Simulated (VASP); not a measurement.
Consider the following.

```yaml
crystal:
  lattice:
    - [0.00000, 3.21866, 3.21866]
    - [3.21866, 0.00000, 3.21866]
    - [3.21866, 3.21866, 0.00000]
  atoms:
    - { symbol: Na, position: [0.00380, 0.99879, 0.99524] }
    - { symbol: I, position: [0.49620, 0.50121, 0.50476] }
```

The numbers are results of PBE GGA, VASP's PBE PAW potentials (set 64) (plane waves; VASP), not measurements. Numerical set-up: 300 eV cut-off, 5×5×5 Γ-centred mesh, Fermi-Dirac smearing of 0.020 eV, potentials Na_pv I.

Unless said otherwise, spin-orbit coupling is left out, though it shifts the bands of the heavy elements here.

**Question.** Estimate the energy per atom (σ→0), band gap (on the k-mesh) with the smallest direct gap where there is one.

**Answer.** 
```
Property                                      Value
-----------------------------------  --------------
band gap (on the k-mesh)                    3.68 eV
smallest direct gap (on the k-mesh)         3.68 eV
energy per atom (σ→0)                -2.690 eV/atom
```

The structure comes from a computed database's NaI entry; how it stands against other phases isn't given here. The cell was not relaxed at this level, atoms are displaced from their ideal sites.
